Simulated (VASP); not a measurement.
A run of VASP 6.6.1:

The input INCAR:

```
SYSTEM = HgO
PREC = Accurate
ENCUT = 400
EDIFF = 1E-6
ISMEAR = 0
SIGMA = 0.05
LREAL = .FALSE.
LASPH = .TRUE.
NELM = 60
ALGO = Normal
ISIF = 2
LWAVE = .FALSE.
LCHARG = .FALSE.
MAGMOM = 0 0 0 0 0 0
LORBIT = 11
LSORBIT = .TRUE.
GGA_COMPAT = .FALSE.
GGA = RP
ICORELEVEL = 1
```

Contents of KPOINTS:

```
Automatic mesh
0
G
  6 6 6
  0 0 0
```

Contents of POSCAR:

```
HgO
1.0
    3.3813904100      0.0000000000      0.0000000000
    0.0000000000      3.3813904100      0.0000000000
    0.0000000000      0.0000000000      3.3813904100
Hg O
1 1
Direct
    0.5000000000      0.5000000000      0.5000000000
    0.0000000000      0.0000000000      0.0000000000
```

Potentials or basis: VASP PAW PBE potentials, release 64 (Hg, O_s).

Command:

```bash
$ cat potpaw_PBE.64/Hg/POTCAR potpaw_PBE.64/O_s/POTCAR > POTCAR
$ mpirun -np 1 vasp_ncl > vasp.out
```

Hardware: 1 thread of Intel(R) Xeon(R) Platinum 8488C (Sapphire Rapids), on a shared host.

Q: Estimate the wall time of this run.

A: It took 18 s on 1 thread of Intel(R) Xeon(R) Platinum 8488C (Sapphire Rapids), with other jobs on the host, peak memory 0.19 GiB. Counts: scf iterations 15, k points 20.
